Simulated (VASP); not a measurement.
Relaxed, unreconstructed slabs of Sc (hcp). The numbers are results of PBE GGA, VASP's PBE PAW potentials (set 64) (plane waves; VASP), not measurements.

Slab and bulk use different k-meshes, so the surface energy is good to a few per cent at best.

### Question
What are the surface energies of the faces (100) [10 atoms] and (001) [4 atoms], and do they settle which face is lower?

### Answer
(100) [10 atoms] 1.21 J/m², (001) [4 atoms] 1.27 J/m². The two are too close for slabs of this accuracy to settle the order.

### Question
And what are their work functions?

### Answer
(100) [10 atoms] 3.55 eV, (001) [4 atoms] 3.40 eV.

Runs of the series that failed, ran out of time, didn't relax or are held back are left out, and each face is given by its thickest slab.

The cell is a thin slab with vacuum, built from Sc (hcp).
